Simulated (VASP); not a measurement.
# NiAgO2: structure and properties in VASP, part 7 of 8

What structure and properties does optB86b-vdW + U give NiAgO2, and how near are they to the measured ones? The start is a computed cell from the Materials Project.

VASP 6.6.1; optB86b-vdW, DFT+U (Ni d 5 eV), spin-polarised from a ferromagnetic start; plane waves and PAW (Ni, Ag, O).

Still holding for the runs below: The magnetic state follows from one typed start and may not be the lowest. The k-mesh is coarse for a metal.

So far. Step 5 (Band structure (optB86b-vdW + U)): There is no gap at this level. Step 6 (Density of states (optB86b-vdW + U)): The finer mesh and the other smearing move the Fermi level by -0.02 eV from the 8×8×2 run, a small shift, which tests the Fermi level alone. Of the states within 0.3 eV of the Fermi level, the largest shares in the PAW spheres are O p 45 %, Ni d 27 % and Ag d 11 %. The rest lies in smaller channels or between the spheres. The relaxed cell has a = 2.931, c = 12.183 Å (conventional setting).

### 7. Electric field gradients (optB86b-vdW + U)

Field gradients probe how far the charge around each nucleus departs from cubic symmetry; LASPH keeps the non-spherical terms inside the spheres.

File INCAR:

```
SYSTEM = NiAgO2
PREC = Accurate
ENCUT = 520
EDIFF = 1E-07
NELM = 100
ISMEAR = 0
SIGMA = 0.05
LREAL = .FALSE.
ALGO = Normal
GGA = MK
AGGAC = 0
LUSE_VDW = .TRUE.
PARAM1 = 0.1234
PARAM2 = 1
LASPH = .TRUE.
NBANDS = 47
ISPIN = 2
MAGMOM = 1.298 1.298 -0.091 -0.091 -0.096 -0.096 -0.096 -0.096
LDAU = .TRUE.
LDAUTYPE = 2
LDAUL = 2 -1 -1
LDAUU = 5 0 0
LDAUJ = 0 0 0
LDAUPRINT = 1
LMAXMIX = 4
LORBIT = 11
LWAVE = .FALSE.
LCHARG = .FALSE.
KPAR = 4
LEFG = .TRUE.
```

File POSCAR:

```
NiAgO2
1.0
    2.9308697717      0.0000000000      0.0000000000
   -1.4654348858      2.5382076775      0.0000000000
    0.0000000000      0.0000000000     12.1828271387
Ni Ag O
2 2 4
Direct
    0.0000000000      0.0000000000      0.5000000000
    0.0000000000      0.0000000000      0.0000000000
    0.6666666700      0.3333333300      0.7500000000
    0.3333333300      0.6666666700      0.2500000000
    0.3333333300      0.6666666700      0.4183611925
    0.6666666700      0.3333333300      0.9183611925
    0.6666666700      0.3333333300      0.5816388075
    0.3333333300      0.6666666700      0.0816388075
```

File KPOINTS:

```
Automatic mesh
0
Gamma
8 8 2
0 0 0
```

PAW data sets: Ni, Ag and O (PBE family, release 64).

On the command line:

```console
mpirun -np 4 vasp_std
```

The log of the run:

```text
[... set-up lines as in an earlier step ...]
 entering main loop
       N       E                     dE             d eps       ncg     rms          rms(c)
DAV:   1     0.685522486090E+03    0.68552E+03   -0.31276E+04  3768   0.163E+03
DAV:   2     0.538743881931E+02   -0.63165E+03   -0.57677E+03  3927   0.417E+02
DAV:   3    -0.240403882075E+02   -0.77915E+02   -0.74458E+02  4112   0.154E+02
DAV:   4    -0.264496266227E+02   -0.24092E+01   -0.23887E+01  4396   0.284E+01
DAV:   5    -0.264840624918E+02   -0.34436E-01   -0.34426E-01  4615   0.352E+00    0.383E+01
DAV:   6    -0.200780665039E+02    0.64060E+01   -0.71217E+01  5124   0.113E+02    0.360E+01
DAV:   7    -0.188542675693E+02    0.12238E+01   -0.15559E+01  4767   0.747E+01    0.178E+01
DAV:   8    -0.192738327686E+02   -0.41957E+00   -0.32851E+00  4683   0.157E+01    0.108E+01
DAV:   9    -0.195094912868E+02   -0.23566E+00   -0.48150E-01  5013   0.666E+00    0.335E+00
DAV:  10    -0.195511555079E+02   -0.41664E-01   -0.11932E-01  5432   0.752E+00    0.104E+00
DAV:  11    -0.195660752589E+02   -0.14920E-01   -0.81082E-02  4244   0.193E+00    0.468E-01
DAV:  12    -0.195683862644E+02   -0.23110E-02   -0.24272E-03  5766   0.873E-01    0.189E-01
DAV:  13    -0.195688643800E+02   -0.47812E-03   -0.14695E-03  5470   0.464E-01    0.976E-02
DAV:  14    -0.195689706818E+02   -0.10630E-03   -0.53900E-04  4463   0.172E-01    0.377E-02
DAV:  15    -0.195689821906E+02   -0.11509E-04   -0.29338E-05  4798   0.713E-02    0.168E-02
DAV:  16    -0.195689868260E+02   -0.46354E-05   -0.10275E-05  4459   0.342E-02    0.952E-03
DAV:  17    -0.195689876093E+02   -0.78322E-06   -0.24527E-06  4606   0.179E-02    0.433E-03
DAV:  18    -0.195689875930E+02    0.16255E-07   -0.55689E-07  4484   0.736E-03
ion   1
     0.0000000     0.0000000     0.0000000     3.8005196    -0.0000000    -0.0000000
     0.0000452     0.0000000     0.0000000     3.8005196    -0.0000000    -0.0000000
     0.0000622     0.0000000     0.0000000     3.8005195    -0.0000000    -0.0000000
     0.0000857     0.0000000     0.0000000     3.8005194    -0.0000000    -0.0000000
     0.0001180     0.0000000     0.0000000     3.8005193    -0.0000000    -0.0000000

     0.0000000     0.0000000     0.0000000    -2.7562882    -0.0000000    -0.0000000
     0.0000452     0.0000000     0.0000000    -2.7556579    -0.0000000    -0.0000000
     0.0000622     0.0000000     0.0000000    -2.7552836    -0.0000000    -0.0000000
     0.0000857     0.0000000     0.0000000    -2.7546642    -0.0000000    -0.0000000
     0.0001180     0.0000000     0.0000000    -2.7536447    -0.0000000    -0.0000000

ion   2
     0.0000000     0.0000000    -0.0000000     3.8005196     0.0000000    -0.0000000
     0.0000452     0.0000000    -0.0000000     3.8005196     0.0000000    -0.0000000
     0.0000622     0.0000000    -0.0000000     3.8005195     0.0000000    -0.0000000
     0.0000857     0.0000000    -0.0000000     3.8005194     0.0000000    -0.0000000
     0.0001180     0.0000000    -0.0000000     3.8005193     0.0000000    -0.0000000

     0.0000000     0.0000000    -0.0000000    -2.7562882     0.0000000    -0.0000000
     0.0000452     0.0000000    -0.0000000    -2.7556579     0.0000000    -0.0000000
     0.0000622     0.0000000    -0.0000000    -2.7552836     0.0000000    -0.0000000
     0.0000857     0.0000000    -0.0000000    -2.7546642     0.0000000    -0.0000000
     0.0001180     0.0000000    -0.0000000    -2.7536447     0.0000000    -0.0000000

ion   3
     0.0000000     0.0000000    -0.0000000    -8.2023092     0.0000000    -0.0000000
     0.0000553     0.0000000    -0.0000000    -8.2023092     0.0000000    -0.0000000
     0.0000762     0.0000000    -0.0000000    -8.2023091     0.0000000    -0.0000000
     0.0001049     0.0000000    -0.0000000    -8.2023090     0.0000000    -0.0000000
     0.0001445     0.0000000    -0.0000000    -8.2023088     0.0000000    -0.0000000

     0.0000000     0.0000001     0.0000000   108.8351652     0.0000000    -0.0000000
     0.0000553     0.0000001     0.0000000   108.7947830     0.0000000    -0.0000000
     0.0000762     0.0000001     0.0000000   108.7719614     0.0000000    -0.0000000
     0.0001049     0.0000001     0.0000000   108.7348284     0.0000000    -0.0000000
     0.0001445     0.0000001     0.0000000   108.6746478     0.0000000    -0.0000000

ion   4
     0.0000000     0.0000000    -0.0000000    -8.2023092     0.0000000    -0.0000000
     0.0000553     0.0000000    -0.0000000    -8.2023092     0.0000000    -0.0000000
     0.0000762     0.0000000    -0.0000000    -8.2023091     0.0000000    -0.0000000
     0.0001049     0.0000000    -0.0000000    -8.2023090     0.0000000    -0.0000000
     0.0001445     0.0000000    -0.0000000    -8.2023088     0.0000000    -0.0000000

     0.0000000     0.0000001    -0.0000000   108.8351652     0.0000000    -0.0000000
     0.0000553     0.0000001    -0.0000000   108.7947830     0.0000000    -0.0000000
     0.0000762     0.0000001    -0.0000000   108.7719614     0.0000000    -0.0000000
     0.0001049     0.0000001    -0.0000000   108.7348284     0.0000000    -0.0000000
     0.0001445     0.0000001    -0.0000000   108.6746478     0.0000000    -0.0000000

ion   5
     0.0000000     0.0000000    -0.0000000    -6.1574040    -0.0000000    -0.0000000
     0.0000293     0.0000000    -0.0000000    -6.1574040    -0.0000000    -0.0000000
     0.0000403     0.0000000    -0.0000000    -6.1574039    -0.0000000    -0.0000000
     0.0000555     0.0000000    -0.0000000    -6.1574038    -0.0000000    -0.0000000
     0.0000765     0.0000000    -0.0000000    -6.1574037    -0.0000000    -0.0000000

     0.0000000     0.0000000    -0.0000000   -19.4336355    -0.0000000    -0.0000000
     0.0000293     0.0000000    -0.0000000   -19.4336304    -0.0000000    -0.0000000
     0.0000403     0.0000000    -0.0000000   -19.4336271    -0.0000000    -0.0000000
     0.0000555     0.0000000    -0.0000000   -19.4336213    -0.0000000    -0.0000000
     0.0000765     0.0000000    -0.0000000   -19.4336117    -0.0000000    -0.0000000

ion   6
     0.0000000     0.0000000     0.0000000    -6.1574040    -0.0000000    -0.0000000
     0.0000293     0.0000000     0.0000000    -6.1574040    -0.0000000    -0.0000000
     0.0000403     0.0000000     0.0000000    -6.1574039    -0.0000000    -0.0000000
     0.0000555     0.0000000     0.0000000    -6.1574038    -0.0000000    -0.0000000
     0.0000765     0.0000000     0.0000000    -6.1574037    -0.0000000    -0.0000000

     0.0000000     0.0000000     0.0000000   -19.4336355    -0.0000000    -0.0000000
     0.0000293     0.0000000     0.0000000   -19.4336304    -0.0000000    -0.0000000
     0.0000403     0.0000000     0.0000000   -19.4336271    -0.0000000    -0.0000000
     0.0000555     0.0000000     0.0000000   -19.4336213    -0.0000000    -0.0000000
     0.0000765     0.0000000     0.0000000   -19.4336117    -0.0000000    -0.0000000

ion   7
     0.0000000     0.0000000    -0.0000000    -6.1574040    -0.0000000    -0.0000000
     0.0000293     0.0000000    -0.0000000    -6.1574040    -0.0000000    -0.0000000
     0.0000403     0.0000000    -0.0000000    -6.1574039    -0.0000000    -0.0000000
     0.0000555     0.0000000    -0.0000000    -6.1574038    -0.0000000    -0.0000000
     0.0000765     0.0000000    -0.0000000    -6.1574037    -0.0000000    -0.0000000

     0.0000000     0.0000000    -0.0000000   -19.4336355    -0.0000000    -0.0000000
     0.0000293     0.0000000    -0.0000000   -19.4336304    -0.0000000    -0.0000000
     0.0000403     0.0000000    -0.0000000   -19.4336271    -0.0000000    -0.0000000
     0.0000555     0.0000000    -0.0000000   -19.4336213    -0.0000000    -0.0000000
     0.0000765     0.0000000    -0.0000000   -19.4336117    -0.0000000    -0.0000000

ion   8
     0.0000000     0.0000000     0.0000000    -6.1574040    -0.0000000    -0.0000000
     0.0000293     0.0000000     0.0000000    -6.1574040    -0.0000000    -0.0000000
     0.0000403     0.0000000     0.0000000    -6.1574039    -0.0000000    -0.0000000
     0.0000555     0.0000000     0.0000000    -6.1574038    -0.0000000    -0.0000000
     0.0000765     0.0000000     0.0000000    -6.1574037    -0.0000000    -0.0000000

     0.0000000     0.0000000     0.0000000   -19.4336355    -0.0000000    -0.0000000
     0.0000293     0.0000000     0.0000000   -19.4336304    -0.0000000    -0.0000000
     0.0000403     0.0000000     0.0000000   -19.4336271    -0.0000000    -0.0000000
     0.0000555     0.0000000     0.0000000   -19.4336213    -0.0000000    -0.0000000
     0.0000765     0.0000000     0.0000000   -19.4336117    -0.0000000    -0.0000000

   1 F= -.19568988E+02 E0= -.19566848E+02  d E =-.427897E-02  mag=     2.0000
```

Elapsed: 3.2 min, on 4 MPI ranks of Intel Xeon Platinum 8259CL at 2.50GHz (Skylake/Cascade Lake), shared host; peak memory 2.6 GiB.

From OUTCAR (step 7):

```text
   NELECT =      66.0000    total number of electrons

atom =   1  type =  1  l = 2

 onsite density matrix

spin component  1

  0.9611  0.0000 -0.0000 -0.0255 -0.0000
  0.0000  0.9465 -0.0000  0.0000 -0.0255
 -0.0000 -0.0000  0.9800  0.0000  0.0000
 -0.0255  0.0000  0.0000  0.9465 -0.0000
 -0.0000 -0.0255  0.0000 -0.0000  0.9611

spin component  2

 occupancies and eigenvectors

  o =  0.2836  v =  0.0000  0.0000  0.0000  0.0000  0.0000  0.5021 -0.4292  0.0000  0.6808 -0.3165      0.0000  0.0000  0.0000  0.0000  0.0000  0.0000  0.0000  0.0000  0.0000  0.0000
  o =  0.2836  v =  0.0000  0.0000  0.0000  0.0000  0.0000 -0.3165 -0.6808 -0.0000 -0.4292 -0.5021      0.0000  0.0000  0.0000  0.0000  0.0000  0.0000  0.0000  0.0000  0.0000  0.0000
  o =  0.9272  v = -0.5096  0.4257 -0.0000 -0.6753  0.3212  0.0000  0.0000  0.0000  0.0000  0.0000      0.0000  0.0000  0.0000  0.0000  0.0000  0.0000  0.0000  0.0000  0.0000  0.0000
  o =  0.9272  v = -0.3212 -0.6753 -0.0000 -0.4257 -0.5096  0.0000  0.0000  0.0000  0.0000  0.0000      0.0000  0.0000  0.0000  0.0000  0.0000  0.0000  0.0000  0.0000  0.0000  0.0000
  o =  0.9788  v =  0.0000  0.0000  0.0000  0.0000  0.0000 -0.0000 -0.0000 -1.0000  0.0000  0.0000      0.0000  0.0000  0.0000  0.0000  0.0000  0.0000  0.0000  0.0000  0.0000  0.0000
  o =  0.9800  v = -0.0000 -0.0000 -1.0000  0.0000  0.0000  0.0000  0.0000  0.0000  0.0000  0.0000      0.0000  0.0000  0.0000  0.0000  0.0000  0.0000  0.0000  0.0000  0.0000  0.0000
  o =  0.9804  v = -0.6753 -0.3212  0.0000  0.5096  0.4257  0.0000  0.0000  0.0000  0.0000  0.0000      0.0000  0.0000  0.0000  0.0000  0.0000  0.0000  0.0000  0.0000  0.0000  0.0000
  o =  0.9804  v =  0.4257 -0.5096 -0.0000 -0.3212  0.6753  0.0000  0.0000  0.0000  0.0000  0.0000      0.0000  0.0000  0.0000  0.0000  0.0000  0.0000  0.0000  0.0000  0.0000  0.0000
  o =  0.9830  v =  0.0000  0.0000  0.0000  0.0000  0.0000 -0.6809 -0.3165  0.0000  0.5021  0.4291      0.0000  0.0000  0.0000  0.0000  0.0000  0.0000  0.0000  0.0000  0.0000  0.0000
  o =  0.9830  v =  0.0000  0.0000  0.0000  0.0000  0.0000  0.4291 -0.5021 -0.0000 -0.3165  0.6809      0.0000  0.0000  0.0000  0.0000  0.0000  0.0000  0.0000  0.0000  0.0000  0.0000

atom =   2  type =  1  l = 2

 onsite density matrix

spin component  1

  0.9611 -0.0000 -0.0000  0.0255 -0.0000
 -0.0000  0.9465  0.0000  0.0000  0.0255
 -0.0000  0.0000  0.9800 -0.0000  0.0000
  0.0255  0.0000 -0.0000  0.9465  0.0000
 -0.0000  0.0255  0.0000  0.0000  0.9611

spin component  2

 occupancies and eigenvectors

  o =  0.2836  v =  0.0000  0.0000  0.0000  0.0000  0.0000  0.5020  0.4293  0.0000 -0.6808 -0.3166      0.0000  0.0000  0.0000  0.0000  0.0000  0.0000  0.0000  0.0000  0.0000  0.0000
  o =  0.2836  v =  0.0000  0.0000  0.0000  0.0000  0.0000 -0.3166  0.6808 -0.0000  0.4293 -0.5020      0.0000  0.0000  0.0000  0.0000  0.0000  0.0000  0.0000  0.0000  0.0000  0.0000
  o =  0.9272  v = -0.5096 -0.4256 -0.0000  0.6753  0.3212  0.0000  0.0000  0.0000  0.0000  0.0000      0.0000  0.0000  0.0000  0.0000  0.0000  0.0000  0.0000  0.0000  0.0000  0.0000
  o =  0.9272  v = -0.3212  0.6753 -0.0000  0.4256 -0.5096  0.0000  0.0000  0.0000  0.0000  0.0000      0.0000  0.0000  0.0000  0.0000  0.0000  0.0000  0.0000  0.0000  0.0000  0.0000
  o =  0.9788  v =  0.0000  0.0000  0.0000  0.0000  0.0000 -0.0000  0.0000 -1.0000 -0.0000  0.0000      0.0000  0.0000  0.0000  0.0000  0.0000  0.0000  0.0000  0.0000  0.0000  0.0000
  o =  0.9800  v = -0.0000  0.0000 -1.0000 -0.0000  0.0000  0.0000  0.0000  0.0000  0.0000  0.0000      0.0000  0.0000  0.0000  0.0000  0.0000  0.0000  0.0000  0.0000  0.0000  0.0000
  o =  0.9804  v = -0.6753  0.3212  0.0000 -0.5096  0.4256  0.0000  0.0000  0.0000  0.0000  0.0000      0.0000  0.0000  0.0000  0.0000  0.0000  0.0000  0.0000  0.0000  0.0000  0.0000
  o =  0.9804  v =  0.4256  0.5096 -0.0000  0.3212  0.6753  0.0000  0.0000  0.0000  0.0000  0.0000      0.0000  0.0000  0.0000  0.0000  0.0000  0.0000  0.0000  0.0000  0.0000  0.0000
  o =  0.9830  v =  0.0000  0.0000  0.0000  0.0000  0.0000 -0.6809  0.3165  0.0000 -0.5021  0.4292      0.0000  0.0000  0.0000  0.0000  0.0000  0.0000  0.0000  0.0000  0.0000  0.0000
  o =  0.9830  v =  0.0000  0.0000  0.0000  0.0000  0.0000  0.4292  0.5021 -0.0000  0.3165  0.6809      0.0000  0.0000  0.0000  0.0000  0.0000  0.0000  0.0000  0.0000  0.0000  0.0000

 E-fermi :   5.7119

 spin component 1
 k-point     1 :       0.0000    0.0000    0.0000
  band No.  band energies     occupation
    ...
     28       3.2244      1.00000
     29       4.2421      1.00000
     30       4.2421      1.00000
     31       4.7826      1.00000
     32       4.7826      1.00000
     33       6.0746      0.00000
     34       6.0746      0.00000
     35       6.3542      0.00000
     36       6.3542      0.00000
     37       7.6915      0.00000
    ...

 k-point     2 :       0.1250    0.0000    0.0000
  band No.  band energies     occupation
    ...
     29       3.7679      1.00000
     30       4.2106      1.00000
     31       4.5364      1.00000
     32       4.7351      1.00000
     33       5.5823      0.99988
     34       5.9344      0.00000
     35       5.9900      0.00000
     36       6.2829      0.00000
     37       7.9784      0.00000
     38       9.1037      0.00000
    ...

Total vdW correction in eV:     12.8963792

  Total       -0.0288855     -0.0288855      0.0837712     -0.0000000     -0.0000000      0.0000000
  in kB       -0.5106451     -0.5106451      1.4809274     -0.0000000     -0.0000000      0.0000000
  external PRESSURE =       0.1532124 kB  Pullay stress =       0.0000000 kB

 POSITION                                       TOTAL-FORCE (eV/Angst)
 -----------------------------------------------------------------------------------
      0.00000      0.00000      6.09141        -0.000000      0.000000      0.000000
      0.00000      0.00000      0.00000        -0.000000      0.000000      0.000000
      1.46543      0.84607      9.13712        -0.000000     -0.000000     -0.000000
     -0.00000      1.69214      3.04571         0.000000      0.000000     -0.000000
     -0.00000      1.69214      5.09682         0.000000     -0.000000     -0.008162
      1.46543      0.84607     11.18824        -0.000000      0.000000     -0.008162
      1.46543      0.84607      7.08601        -0.000000      0.000000      0.008162
     -0.00000      1.69214      0.99459         0.000000     -0.000000      0.008162
 -----------------------------------------------------------------------------------
    total drift:                                0.000000     -0.000000      0.000000

  FREE ENERGIE OF THE ION-ELECTRON SYSTEM (eV)
  ---------------------------------------------------
  free  energy   TOTEN  =       -19.5689875930 eV

  energy  without entropy=      -19.5647086181  energy(sigma->0) =      -19.56684811

Total vdW correction in eV:     12.8963626

 Electric field gradients after diagonalization (V/A^2)
 (convention: |V_zz| > |V_xx| > |V_yy|)
----------------------------------------------------------------------
 ion       V_xx      V_yy      V_zz     asymmetry (V_yy - V_xx)/ V_zz
----------------------------------------------------------------------
   1      -1.262    -1.261     2.523       0.001
   2      -1.262    -1.261     2.523       0.001
   3      69.115    69.113  -138.228       0.000
   4      69.115    69.113  -138.228       0.000
   5     -12.891   -12.887    25.778       0.000
   6     -12.891   -12.887    25.778       0.000
   7     -12.891   -12.887    25.778       0.000
   8     -12.891   -12.887    25.778       0.000
----------------------------------------------------------------------

[... 14 parts as in an earlier step ...]

[... 11 further parts left out ...]
```

This step gave:

```
electronic steps                                  : 18
bands                                             : 47
irreducible k points                              : 20
Fermi energy                                      : 5.712 eV
pressure                                          : 0.01532 GPa
moment of the cell, from the last line of the log : 2 μB
```

Electric field gradients, by row:

```
atom  Vxx (V/Å²)  Vyy (V/Å²)  Vzz (V/Å²)  asymmetry
 Ni1      -1.262      -1.261       2.523      0.001
 Ni2      -1.262      -1.261       2.523      0.001
 Ag3       69.11       69.11      -138.2          0
 Ag4       69.11       69.11      -138.2          0
  O5      -12.89      -12.89       25.78          0
  O6      -12.89      -12.89       25.78          0
  O7      -12.89      -12.89       25.78          0
  O8      -12.89      -12.89       25.78          0
```

The largest gradient, -138.23 V/Å², sits on Ag3 and like sites; the stable nuclei of Ag have no quadrupole moment in their ground state, so NMR and NQR don't see it.

(Continued in part 8 of 8.)

[Lines on the potential files, build, host, timing and source positions are cut from VASP's logs without a mark.]

[Logs are printed without paths, hosts, clocks, repeated set-up lines and the standing remarks that a program may print on its own settings, such as how far it seeks lower states.]

[Hosts, paths, dates, database ids (printed as entryN), source tags and the programs' standing remarks are cut or masked in the printed files.]

[A measured line is paired with the nearest computed mode of its activity, which favours agreement.]

[In band tables of VASP the shares of atoms and orbitals are scaled to a sum of 1 inside the atoms' spheres.]
